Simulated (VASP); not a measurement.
Method: revPBE GGA, VASP's PBE PAW potentials (set 64) (plane waves; VASP).

A VASP calculation is set up with these files.

File KPOINTS:
```
Automatic
0
G
  5 5 5
0 0 0
```

INCAR:
```
# general
SYSTEM = Na2S
PREC   = Accurate
ENCUT  = 520
LREAL  = F
LASPH  = T

# electronic loop
EDIFF  = 1E-6
NELM   = 100
ALGO   = Normal

# smearing
ISMEAR = 0
SIGMA  = 0.05

# functional
GGA    = RE

# ions
IBRION = 2
NSW    = 60
ISIF   = 3
EDIFFG = -0.02

# output
LWAVE  = F
LCHARG = F
```

File POSCAR:
```
Na2S
1.0
  0.0000000000   3.3091876458   3.3091876458
  3.3091876458   0.0000000000   3.3091876458
  3.3091876458   3.3091876458   0.0000000000
Na S
2 1
Cart
  1.6545938229   1.6545938229   1.6545938229
  4.9637814687   4.9637814687   4.9637814687
  3.3091876458   3.3091876458   0.0000000000
```

POTCAR, in this order: Na_pv S (PBE.64 set). Program: vasp_std.

The run wrote:

OSZICAR:
```
       N       E                     dE             d eps       ncg     rms          rms(c)
DAV:   1     0.146172534413E+03    0.14617E+03   -0.10643E+04   280   0.149E+03
DAV:   2     0.184412006026E+01   -0.14433E+03   -0.14204E+03   298   0.366E+02
DAV:   3    -0.101031686580E+02   -0.11947E+02   -0.11898E+02   364   0.103E+02
DAV:   4    -0.103189236010E+02   -0.21575E+00   -0.21561E+00   328   0.145E+01
DAV:   5    -0.103235055326E+02   -0.45819E-02   -0.45819E-02   380   0.218E+00    0.404E+00
DAV:   6    -0.948587563705E+01    0.83763E+00   -0.18083E+00   296   0.622E+00    0.342E+00
DAV:   7    -0.943881195014E+01    0.47064E-01   -0.27185E-01   310   0.269E+00    0.221E+00
DAV:   8    -0.945918010675E+01   -0.20368E-01   -0.26514E-02   280   0.144E+00    0.587E-01
DAV:   9    -0.945988833804E+01   -0.70823E-03   -0.19553E-03   346   0.338E-01    0.308E-01
DAV:  10    -0.946323029060E+01   -0.33420E-02   -0.50748E-03   280   0.388E-01    0.856E-02
DAV:  11    -0.946347670662E+01   -0.24642E-03   -0.53888E-04   304   0.159E-01    0.735E-02
DAV:  12    -0.946349839832E+01   -0.21692E-04   -0.11401E-04   292   0.616E-02    0.264E-02
DAV:  13    -0.946349643864E+01    0.19597E-05   -0.20388E-05   316   0.215E-02    0.112E-02
DAV:  14    -0.946349765655E+01   -0.12179E-05   -0.41446E-06   280   0.108E-02    0.516E-03
DAV:  15    -0.946349787557E+01   -0.21902E-06   -0.57750E-07   260   0.344E-03
   1 F= -.94634979E+01 E0= -.94634979E+01  d E =-.946350E+01
       N       E                     dE             d eps       ncg     rms          rms(c)
DAV:   1    -0.948175542004E+01   -0.18258E-01   -0.42895E-01   340   0.114E+01    0.897E-01
DAV:   2    -0.946896777435E+01    0.12788E-01   -0.20626E-02   340   0.173E+00    0.404E-01
DAV:   3    -0.946606490274E+01    0.29029E-02   -0.52138E-03   322   0.100E+00    0.181E-01
DAV:   4    -0.946574831651E+01    0.31659E-03   -0.19154E-04   328   0.118E-01    0.790E-02
DAV:   5    -0.946569375637E+01    0.54560E-04   -0.12589E-05   286   0.392E-02    0.305E-02
DAV:   6    -0.946569247108E+01    0.12853E-05   -0.12884E-06   236   0.200E-02    0.167E-02
DAV:   7    -0.946569225206E+01    0.21902E-06   -0.67180E-07   200   0.101E-02
   2 F= -.94656923E+01 E0= -.94656923E+01  d E =-.219438E-02
       N       E                     dE             d eps       ncg     rms          rms(c)
DAV:   1    -0.950214983291E+01   -0.36457E-01   -0.97885E-01   340   0.173E+01    0.135E+00
DAV:   2    -0.947294726053E+01    0.29203E-01   -0.47428E-02   340   0.259E+00    0.607E-01
DAV:   3    -0.946640593222E+01    0.65413E-02   -0.11622E-02   322   0.150E+00    0.268E-01
DAV:   4    -0.946567909540E+01    0.72684E-03   -0.43039E-04   328   0.177E-01    0.115E-01
DAV:   5    -0.946556453102E+01    0.11456E-03   -0.28084E-05   286   0.559E-02    0.452E-02
DAV:   6    -0.946556204521E+01    0.24858E-05   -0.28593E-06   292   0.288E-02    0.258E-02
DAV:   7    -0.946556192811E+01    0.11710E-06   -0.16965E-06   254   0.158E-02
   3 F= -.94655619E+01 E0= -.94655619E+01  d E =-.206405E-02
       N       E                     dE             d eps       ncg     rms          rms(c)
DAV:   1    -0.947430604658E+01   -0.87440E-02   -0.21486E-01   340   0.792E+00    0.646E-01
DAV:   2    -0.946773716450E+01    0.65689E-02   -0.10716E-02   340   0.123E+00    0.288E-01
DAV:   3    -0.946629804472E+01    0.14391E-02   -0.26286E-03   322   0.704E-01    0.134E-01
DAV:   4    -0.946615126559E+01    0.14678E-03   -0.10068E-04   328   0.851E-02    0.573E-02
DAV:   5    -0.946613000496E+01    0.21261E-04   -0.71008E-06   286   0.284E-02    0.222E-02
DAV:   6    -0.946612990930E+01    0.95667E-07   -0.66905E-07   218   0.144E-02
   4 F= -.94661299E+01 E0= -.94661299E+01  d E =-.263203E-02
```

### OUTCAR
```
------------------------ aborting loop because EDIFF is reached ----------------------------------------
  FORCE on cell =-STRESS in cart. coord.  units (eV):
  Direction    XX          YY          ZZ          XY          YZ          ZX
  --------------------------------------------------------------------------------------
  Total        0.0004040      0.0004040      0.0004040      0.0000000      0.0000000      0.0000000
  in kB        0.0087378      0.0087378      0.0087378      0.0000000      0.0000000      0.0000000
  external PRESSURE =       0.0087378 kB  Pullay stress =       0.0000000 kB
  volume of cell :       74.09
      direct lattice vectors                 reciprocal lattice vectors
     0.000000000  3.333529157  3.333529157    -0.149991188  0.149991188  0.149991188
     3.333529157  0.000000000  3.333529157     0.149991188 -0.149991188  0.149991188
     3.333529157  3.333529157  0.000000000     0.149991188  0.149991188 -0.149991188
 POSITION                                       TOTAL-FORCE (eV/Angst)
 -----------------------------------------------------------------------------------
      1.66676      1.66676      1.66676         0.000000      0.000000      0.000000
      5.00029      5.00029      5.00029        -0.000000     -0.000000     -0.000000
      0.00000      0.00000      0.00000        -0.000000     -0.000000      0.000000
 -----------------------------------------------------------------------------------
    total drift:                                0.000000      0.000000      0.000000
  FREE ENERGIE OF THE ION-ELECTRON SYSTEM (eV)
  ---------------------------------------------------
  free  energy   TOTEN  =        -9.4661299093 eV

  energy  without entropy=       -9.4661299093  energy(sigma->0) =       -9.46612991

 reached required accuracy - stopping structural energy minimisation
```
(Selected blocks of OUTCAR.)

### CONTCAR
```
Na2S
   1.00000000000000
     0.0000000000000000    3.3335291572446408    3.3335291572446408
     3.3335291572446408    0.0000000000000000    3.3335291572446408
     3.3335291572446408    3.3335291572446408    0.0000000000000000
  Na              S
     2     1
Direct
     0.2500000000000000    0.2500000000000000    0.2500000000000000
     0.7500000000000000    0.7500000000000000    0.7500000000000000
     0.0000000000000000    0.0000000000000000    0.0000000000000000
```

Energy and stress use the plane-wave basis of the starting cell.

The compound is Na2S in the antifluorite structure. This run relaxes it. Symmetry was kept, so distortions that lower it aren't found. The start is the result of an earlier pass.
